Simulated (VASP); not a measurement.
Computed with PBE GGA, VASP's PBE PAW potentials (set 64) (plane waves; VASP).

VASP input:

**INCAR**
```
SYSTEM = Ir, (111) planes slid
PREC = Normal
ENCUT = 400
EDIFF = 1E-6
NELM = 100
ALGO = Normal
LREAL = Auto
LASPH = .TRUE.
ISMEAR = 1
SIGMA = 0.1
GGA = PE
LMAXMIX = 6
LWAVE = .FALSE.
LCHARG = .FALSE.
NELMIN = 4
SYMPREC = 1E-4
LVHAR = .TRUE.
LORBIT = 11
```

File KPOINTS:
```
Regular mesh
0
G
 14 14 2
```

**POSCAR**
```
Ir, (111) planes slid
1
    2.7152900000     0.0000000000     0.0000000000
   -1.3576450000     2.3515100000     0.0000000000
   -1.3576450000    -0.7838370000    19.9532250000
Ir
9
Direct
  0.0046618146   0.0023304073   0.0069922220
  0.7432759693   0.3716384846   0.1149144539
  0.4832810279   0.7416405139   0.2249215418
  0.2226105855   0.1113047927   0.3339153782
  0.9630300000   0.4815150000   0.4445440000
  0.7034484145   0.8517242073   0.5551736218
  0.4427779721   0.2213894861   0.6641674582
  0.1827830307   0.5913915154   0.7741745461
  0.9213981854   0.9606985927   0.8820967780
```

POTCAR, in this order: Ir (PBE.64 set). Program: vasp_std. Read from the step before: WAVECAR.

The run wrote:

**OSZICAR**
```
       N       E                     dE             d eps       ncg     rms          rms(c)
DAV:   1    -0.789594617753E+02   -0.78959E+02   -0.71697E-03 19792   0.553E-01    0.331E-01
DAV:   2    -0.790972059138E+02   -0.13774E+00   -0.92826E-01 20024   0.636E+00    0.338E+00
DAV:   3    -0.789575622753E+02    0.13964E+00   -0.71156E-01 20128   0.572E+00    0.185E-01
DAV:   4    -0.789581813142E+02   -0.61904E-03   -0.12020E-02 15680   0.484E-01    0.866E-02
DAV:   5    -0.789581593636E+02    0.21951E-04   -0.11115E-03 16432   0.238E-01    0.502E-02
DAV:   6    -0.789581340381E+02    0.25326E-04   -0.22356E-04 16560   0.117E-01    0.159E-02
DAV:   7    -0.789581331712E+02    0.86694E-06   -0.15602E-05 14288   0.311E-02    0.950E-03
DAV:   8    -0.789581327856E+02    0.38557E-06   -0.25694E-06  7512   0.144E-02
   1 F= -.78958133E+02 E0= -.78958469E+02  d E =0.100879E-02
```

File OUTCAR:
```
------------------------ aborting loop because EDIFF is reached ----------------------------------------
  FORCE on cell =-STRESS in cart. coord.  units (eV):
  Direction    XX          YY          ZZ          XY          YZ          ZX
  --------------------------------------------------------------------------------------
  Total        8.5079234      8.5079226     15.6175101      0.0000000     -0.0000003      0.0000000
  in kB      106.9936503    106.9936395    196.4021450      0.0000000     -0.0000033      0.0000000
  external PRESSURE =     136.7964783 kB  Pullay stress =       0.0000000 kB
  volume of cell :      127.40
      direct lattice vectors                 reciprocal lattice vectors
     2.715290000  0.000000000  0.000000000     0.368284787  0.212629332  0.033411478
    -1.357645000  2.351510000  0.000000000     0.000000000  0.425258664  0.016705744
    -1.357645000 -0.783837000 19.953225000     0.000000000  0.000000000  0.050117212
 POSITION                                       TOTAL-FORCE (eV/Angst)
 -----------------------------------------------------------------------------------
      0.00000     -0.00000      0.13952        -0.000000      0.000000     -0.179275
      1.35764      0.78384      2.29291        -0.000000     -0.000000      0.047699
      0.00000      1.56767      4.48791        -0.000000      0.000000     -0.017651
      0.00000     -0.00000      6.66269        -0.000000     -0.000000      0.265409
      1.35765      0.78384      8.87009        -0.000000     -0.000000     -0.000000
     -0.00000      1.56767     11.07750         0.000000      0.000000     -0.265409
     -0.00000      0.00000     13.25228        -0.000000     -0.000000      0.017651
     -1.35765      0.78384     15.44728         0.000000      0.000000     -0.047699
      0.00000      1.56767     17.60068         0.000000     -0.000000      0.179275
 -----------------------------------------------------------------------------------
    total drift:                               -0.000200      0.000113      0.000768
  FREE ENERGIE OF THE ION-ELECTRON SYSTEM (eV)
  ---------------------------------------------------
  free  energy   TOTEN  =       -78.9581327856 eV

  energy  without entropy=      -78.9591415783  energy(sigma->0) =      -78.95846905

 total charge

# of ion       s       p       d       tot
------------------------------------------
    1        0.694   0.708   6.993   8.395
    2        0.687   0.767   7.001   8.454
    3        0.684   0.762   7.002   8.448
    4        0.681   0.757   6.995   8.434
    5        0.677   0.746   6.991   8.414
    6        0.681   0.757   6.995   8.434
    7        0.684   0.762   7.002   8.448
    8        0.687   0.767   7.001   8.454
    9        0.694   0.708   6.993   8.395
--------------------------------------------------
tot          6.170   6.734  62.973  75.877
```
(Selected blocks of OUTCAR.)

This is a static run at fixed positions, and its electronic loop converged. The layers are not fully relaxed: forces of up to 0.27 eV/Å remain.

The cell is a supercell, built from Ir (fcc), with the planes slid so that atoms sit directly on top of each other across the cell boundary, which is not a stable stacking. VASP warned that the highest band is occupied, so more bands are needed.
